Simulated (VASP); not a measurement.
# BCl (F-43m) in VASP: a series of runs

The runs below take BCl through single point, relaxation of cell and atoms, with PBE.

Everything below comes from runs of VASP 6.6.1. Logs are shortened: lines on timing, memory, paths and dates and some standing lists are left out, and cuts for length are marked.

### Step 1. The cell of the first run

Symmetry: F-43m, No. 216, cubic system. The conventional cell has a = 5.859 Å, b = 5.859 Å, c = 5.859 Å, α = 90.00°, β = 90.00°, γ = 90.00°. B (site symmetry -43m) has 4 Cl at 2.54 Å within 3.3 Å. Within 3.3 Å of Cl (site symmetry -43m) lie 4 B at 2.54 Å.

The cell was generated, and may not be a known phase.

### Step 2. Single point, PBE

INCAR reads:

```
ALGO = Normal ; EDIFF = 1E-6
ENCUT = 500 ; GGA = PE
GGA_COMPAT = False ; ISIF = 2
ISMEAR = 0 ; LASPH = True
LCHARG = True ; LELF = True
LREAL = False ; LVHAR = True
LWAVE = False ; NBANDS = 12
NELM = 120 ; PREC = Accurate
SIGMA = 0.02
```

KPOINTS reads:

```
k-points
0
Gamma
  8 8 8
```

POSCAR reads:

```
BCl
1.0
    0.0000000000      2.9292562689      2.9292562689
    2.9292562689      0.0000000000      2.9292562689
    2.9292562689      2.9292562689      0.0000000000
B Cl
1 1
Direct
    0.0000000000      0.0000000000      0.0000000000
    0.2500000000      0.2500000000      0.2500000000
```

Potentials or basis: VASP PAW PBE potentials, release 64 (B, Cl).

On the command line:

```console
$ cat potpaw_PBE.64/B/POTCAR potpaw_PBE.64/Cl/POTCAR > POTCAR
$ mpirun -np 1 vasp_std > vasp.out
```

OUTCAR:

```text
EDIFF = 1E-6
   ENCUT = 500
   GGA = PE
   ISIF = 2
   ISMEAR = 0
   LASPH = True
   LREAL = False
   NELM = 120
   PREC = Accurate

 ion  position               nearest neighbor table
   1  0.000  0.000  0.000-
   2  0.250  0.250  0.250-

  LATTYP: Found a face centered cubic cell.
 ALAT       =     5.8585125378

  Lattice vectors:

 A1 = (   0.0000000000,   2.9292562689,   2.9292562689)
 A2 = (   2.9292562689,   0.0000000000,   2.9292562689)
 A3 = (   2.9292562689,   2.9292562689,   0.0000000000)

Analysis of symmetry for initial positions (statically):
=====================================================================
 Subroutine PRICEL returns:
 Original cell was already a primitive cell.

 Routine SETGRP: Setting up the symmetry group for a
 face centered cubic supercell.

 Subroutine GETGRP returns: Found 24 space group operations
 (whereof 24 operations were pure point group operations)
 out of a pool of 48 trial point group operations.

The static configuration has the point symmetry T_d .

Analysis of symmetry for dynamics (positions and initial velocities):
=====================================================================
 Subroutine PRICEL returns:
 Original cell was already a primitive cell.

 Routine SETGRP: Setting up the symmetry group for a
 face centered cubic supercell.

 Subroutine GETGRP returns: Found 24 space group operations
 (whereof 24 operations were pure point group operations)
 out of a pool of 48 trial point group operations.

The dynamic configuration has the point symmetry T_d .

 Subroutine INISYM returns: Found 24 space group operations
 (whereof 24 operations are pure point group operations),
 and found     1 'primitive' translations

----------------------------------------------------------------------------------------

                                     Primitive cell

  volume of cell :      50.2692

  direct lattice vectors                    reciprocal lattice vectors
     0.000000000  2.929256269  2.929256269    -0.170691791  0.170691791  0.170691791
     2.929256269  0.000000000  2.929256269     0.170691791 -0.170691791  0.170691791
     2.929256269  2.929256269  0.000000000     0.170691791  0.170691791 -0.170691791

  length of vectors
     4.142593943  4.142593943  4.142593943     0.295646855  0.295646855  0.295646855

  position of ions in fractional coordinates (direct lattice)
     0.000000000  0.000000000  0.000000000
     0.250000000  0.250000000  0.250000000

  ion indices of the primitive-cell ions
   primitive index   ion index
                 1           1
                 2           2

----------------------------------------------------------------------------------------

 KPOINTS: k-points

Automatic generation of k-mesh.
 Grid dimensions read from file:
 generate k-points for:    8    8    8

 Generating k-lattice:

  Cartesian coordinates                     Fractional coordinates (reciprocal lattice)
    -0.021336474  0.021336474  0.021336474     0.125000000  0.000000000  0.000000000
     0.021336474 -0.021336474  0.021336474     0.000000000  0.125000000  0.000000000
     0.021336474  0.021336474 -0.021336474     0.000000000  0.000000000  0.125000000

  Length of vectors
     0.036955857  0.036955857  0.036955857

  Shift w.r.t. Gamma in fractional coordinates (k-lattice)
     0.000000000  0.000000000  0.000000000

 Subroutine IBZKPT returns following result:
 ===========================================

 Found     29 irreducible k-points:

 Following reciprocal coordinates:
            Coordinates               Weight
  0.000000  0.000000  0.000000      1.000000
  0.125000  0.000000  0.000000      8.000000
  0.250000  0.000000  0.000000      8.000000
  0.375000  0.000000  0.000000      8.000000
  0.500000  0.000000  0.000000      4.000000
  0.125000  0.125000  0.000000      6.000000
[... 16 lines left out ...]
  0.500000  0.250000  0.125000     48.000000
 -0.375000  0.250000  0.125000     24.000000
 [... further k-points ...]
   k-points           NKPTS =     29   k-points in BZ     NKDIM =     29   number of bands    NBANDS=     12
   number of dos      NEDOS =    301   number of ions     NIONS =      2
   total plane-waves  NPLWV =  27000
   dimension x,y,z NGX =    30 NGY =   30 NGZ =   30
   dimension x,y,z NGXF=    60 NGYF=   60 NGZF=   60
   ions per type =               1   1
   NGX,Y,Z   is equivalent  to a cutoff of  12.04, 12.04, 12.04 a.u.
   NGXF,Y,Z  is equivalent  to a cutoff of  24.08, 24.08, 24.08 a.u.
 SYSTEM =  unknown system
   PREC   = accura    normal or accurate (medium, high low for compatibility)
   ISTART =      0    job   : 0-new  1-cont  2-samecut
   ICHARG =      2    charge: 1-file 2-atom 10-const
   ISPIN  =      1    spin polarized calculation?
   LNONCOLLINEAR =      F non collinear calculations
   LSORBIT =      F    spin-orbit coupling
   LASPH  =      T    aspherical Exc in radial PAW
   ENCUT  =  500.0 eV  36.75 Ry    6.06 a.u.   7.55  7.55  7.55*2*pi/ulx,y,z
   NELM   =    120;   NELMIN=  2; NELMDL= -5     # of ELM steps
   EDIFF  = 0.1E-05   stopping-criterion for ELM
   LREAL  =      F    real-space projection
   EDIFFG = 0.1E-04   stopping-criterion for IOM
   NSW    =      0    number of steps for IOM
   IBRION =     -1    ionic relax: 0-MD 1-quasi-New 2-CG
   NFREE  =      0    steps in history (QN), initial steepest desc. (CG)
   ISIF   =      2    stress and relaxation
   ISYM   =      2    0-nonsym 1-usesym 2-fastsym
   POTIM  = 0.5000    time-step for ionic-motion
   TEBEG  =    0.0;   TEEND  =   0.0 temperature during run
   PSTRESS=    0.0 pullay stress
   NELECT =      10.0000    total number of electrons
   NUPDOWN=      -1.0000    fix difference up-down
   EMIN   =  10.00;   EMAX   =-10.00  energy-range for DOS
   EFERMI =   0.00;   METHOD = LEGACY
   ISMEAR =     0;   SIGMA  =   0.02  broadening in eV -4-tet -1-fermi 0-gaus
   EFERMI_NEDOS =   21; number of points for ismear=-14 and -15
   IALGO  =     38    algorithm
   IMIX   =      4    mixing-type and parameters
     AMIX     =   0.40;   BMIX     =  1.00
     AMIX_MAG =   1.60;   BMIX_MAG =  1.00
  volume/ion in A,a.u.               =      25.13       169.62
  Fermi-wavevector in a.u.,A,eV,Ry     =   0.955669  1.805952 12.426243  0.913303
  Thomas-Fermi vector in A             =   2.084527
   LORBIT       =      0    0 simple, 1 ext, 2 COOP (PROOUT), +10 PAW based schemes
   GGA     = PE    functional components
   LHFCALC =     F    Hartree Fock is set to
   AEXX    =    0.0000 exact exchange contribution
   IVDW    =     0    specifies the selected vdW correction
   LEPSILON=     F    determine dielectric tensor
   LRPA    =     F    only Hartree local field effects (RPA)
 non-spin polarized calculation
 Gauss-broadening in eV      SIGMA  =   0.02
  energy-cutoff  :      500.00
  volume of cell :       50.27
 maximum number of plane-waves:      1299
   NGX = 15   NGY = 15   NGZ = 15

 number of electron      10.0000002 magnetization

 Free energy of the ion-electron system (eV)
  ---------------------------------------------------
  ext. energy  EPLUGINS =         0.00000000
  ---------------------------------------------------
  free energy    TOTEN  =        -5.31172308 eV

  energy without entropy =       -5.31172308  energy(sigma->0) =       -5.31172308

 E-fermi :   0.5812     XC(G=0):  -7.5802

 val. band max:        0.4333874908   @ k =  -0.2500   0.5000   0.2500
 cond. band min:       1.6530818725   @ k =   0.5000   0.5000   0.0000
 fundamental gap:      1.2196943817
 Fermi energy:         0.5811952583

 k-point     1 :       0.0000    0.0000    0.0000
  band No.  band energies     occupation
      1     -15.0002      2.00000
      2      -3.1960      2.00000
      3      -2.5508      2.00000
      4      -2.5508      2.00000
      5      -2.5508      2.00000
      6       2.5355      0.00000
      7       2.5355      0.00000
      8       2.5355      0.00000
      9       7.9494      0.00000
     10      11.3975      0.00000
     11      11.3975      0.00000
     12      13.2174      0.00000

 k-point     2 :       0.1250    0.0000    0.0000
  band No.  band energies     occupation
      1     -14.9589      2.00000
      2      -3.9865      2.00000
      3      -2.6116      2.00000
      4      -2.6116      2.00000
      5      -1.8639      2.00000
      6       2.5735      0.00000
      7       2.6501      0.00000
      8       2.6501      0.00000
      9       8.3060      0.00000
     10      10.9443      0.00000
     11      10.9443      0.00000
     12      12.7925      0.00000

 k-point     3 :       0.2500    0.0000    0.0000
  band No.  band energies     occupation
      1     -14.8554      2.00000
      2      -4.9078      2.00000
      3      -2.7478      2.00000
      4      -2.7478      2.00000
      5      -1.2924      2.00000
      6       2.8937      0.00000
      7       2.9001      0.00000
      8       2.9001      0.00000
      9       8.9554      0.00000
     10      10.6196      0.00000
     11      10.6196      0.00000
     12      12.1560      0.00000
[... 286 lines left out ...]
 k-point    23 :       0.5000    0.2500    0.1250
  band No.  band energies     occupation
      1     -14.6877      2.00000
      2      -5.6092      2.00000
      3      -3.5493      2.00000
      4      -3.0805      2.00000
      5      -0.2391      2.00000
      6       2.6761      0.00000
      7       3.5005      0.00000
      8       3.7623      0.00000
      9       8.8624      0.00000
     10       9.5530      0.00000
     11      11.4704      0.00000
     12      13.2854      0.00000

 k-point    24 :      -0.3750    0.2500    0.1250
  band No.  band energies     occupation
      1     -14.6497      2.00000
      2      -5.7554      2.00000
      3      -3.6475      2.00000
      4      -3.1499      2.00000
      5      -0.1501      2.00000
      6       2.9520      0.00000
      7       3.4597      0.00000
      8       3.9165      0.00000
      9       8.6440      0.00000
     10       9.7192      0.00000
     11      11.4283      0.00000
     12      12.8980      0.00000

 [... further k-points ...]

------------------------ aborting loop because EDIFF is reached ----------------------------------------

  FORCE on cell =-STRESS in cart. coord.  units (eV):
  Direction    XX          YY          ZZ          XY          YZ          ZX
  --------------------------------------------------------------------------------------
  -------------------------------------------------------------------------------------
  Total       -0.0066409     -0.0066409     -0.0066409     -0.0000000      0.0000000      0.0000000
  in kB       -0.2116596     -0.2116596     -0.2116596     -0.0000000      0.0000000      0.0000000
  external PRESSURE =      -0.2116596 kB  Pullay stress =       0.0000000 kB

 VOLUME and BASIS-vectors are now :
 -----------------------------------------------------------------------------
  energy-cutoff  :      500.00
  volume of cell :       50.27
      direct lattice vectors                 reciprocal lattice vectors
     0.000000000  2.929256269  2.929256269    -0.170691791  0.170691791  0.170691791
     2.929256269  0.000000000  2.929256269     0.170691791 -0.170691791  0.170691791
     2.929256269  2.929256269  0.000000000     0.170691791  0.170691791 -0.170691791

 POSITION                                       TOTAL-FORCE (eV/Angst)
 -----------------------------------------------------------------------------------
      0.00000      0.00000      0.00000        -0.000000     -0.000000     -0.000000
      1.46463      1.46463      1.46463         0.000000      0.000000      0.000000
 -----------------------------------------------------------------------------------
    total drift:                                0.000000      0.000000     -0.000000

  FREE ENERGIE OF THE ION-ELECTRON SYSTEM (eV)
  ---------------------------------------------------
  free  energy   TOTEN  =        -5.3117230761 eV

  energy  without entropy=       -5.3117230761  energy(sigma->0) =       -5.31172308
```

Wall time 22 s (1 thread of Intel Xeon 8259CL, shared host); peak memory 0.16 GiB.

What came out:

- Free energy: -5.3117 eV
- Pressure: 0.0 GPa
- Band gap on the k mesh: 1.22 eV (least direct gap 1.64 eV)

Levels at points of the mesh, in eV from the valence-band top:
```tsv
k point	band 1	band 2	band 3	band 4	band 5	band 6	band 7	band 8	band 9	band 10
(0.00, 0.00, 0.00)	-15.43	-3.63	-2.98	-2.98	-2.98	2.10	2.10	2.10	7.52	10.96
(0.50, 0.00, 0.00)	-15.13	-6.22	-3.35	-3.35	-1.52	2.75	2.75	3.43	9.11	10.10
(0.50, 0.50, 0.00)	-15.03	-6.34	-3.90	-3.90	-0.42	1.22	4.02	4.02	7.96	9.01
```

### Step 3. Relaxation of cell and atoms, PBE

This run uses another cell than the first one, of 25.07 Å³/atom.

INCAR reads:

```
PREC     = Accurate       # precision mode
ENCUT    = 500            # plane-wave cutoff, eV
EDIFF    = 1E-7           # SCF threshold, eV
ISMEAR   = 0              # smearing method
SIGMA    = 0.02           # smearing width, eV
LREAL    = False          # projectors in reciprocal space
LASPH    = True           # aspherical terms in the spheres
NELM     = 120            # most SCF steps
ALGO     = Normal         # electronic algorithm
ISIF     = 3              # what is computed and relaxed
LWAVE    = False          # write WAVECAR
LCHARG   = False          # write CHGCAR
GGA      = PE             # functional
IBRION   = 2              # ionic algorithm
NSW      = 100            # ionic steps
EDIFFG   = -0.01          # ionic threshold
GGA_COMPAT= False        
NELMIN   = 4
```

KPOINTS reads:

```
Automatic mesh
0
Gamma
  8 8 8
```

POSCAR reads:

```
BCl
1.0
    0.0000000000      2.9268411431      2.9268411431
    2.9268411431      0.0000000000      2.9268411431
    2.9268411431      2.9268411431      0.0000000000
B Cl
1 1
Direct
    0.0000000000      0.0000000000      0.0000000000
    0.2500000000      0.2500000000      0.2500000000
```

Potentials or basis: VASP PAW PBE potentials, release 64 (B, Cl).

On the command line:

```console
$ cat potpaw_PBE.64/B/POTCAR potpaw_PBE.64/Cl/POTCAR > POTCAR
$ mpirun -np 1 vasp_std > vasp.out
```

Wall time 18 s (1 thread of Intel Xeon 8259CL, shared host); peak memory 0.16 GiB.

Results (log left out):

```yaml
Free_energy: -5.3117 eV
Pressure_after_relaxing: 0.0 GPa
Band_gap_on_the_k_mesh: 1.21 eV (least direct gap 1.63 eV)
```

Final structure:
```
B Cl
1.0
     0.00000    2.92684    2.92684
     2.92684    0.00000    2.92684
     2.92684    2.92684    0.00000
B Cl
1 1
Direct
  0.00000 0.00000 0.00000
  0.25000 0.25000 0.25000
```

Levels at points of the mesh, in eV from the valence-band top:
```csv
k point,band 2,band 3,band 4,band 5,band 6,band 7,band 8,band 9
"(0.00, 0.00, 0.00)",-3.63,-3.00,-3.00,-3.00,2.09,2.09,2.09,7.52
"(0.50, 0.00, 0.00)",-6.24,-3.37,-3.37,-1.52,2.75,2.75,3.43,9.10
"(0.50, 0.50, 0.00)",-6.35,-3.91,-3.91,-0.42,1.21,4.02,4.02,7.95
```

Caveat: the relaxation stopped at its first step, so nothing moved. A k mesh can miss the band edges.
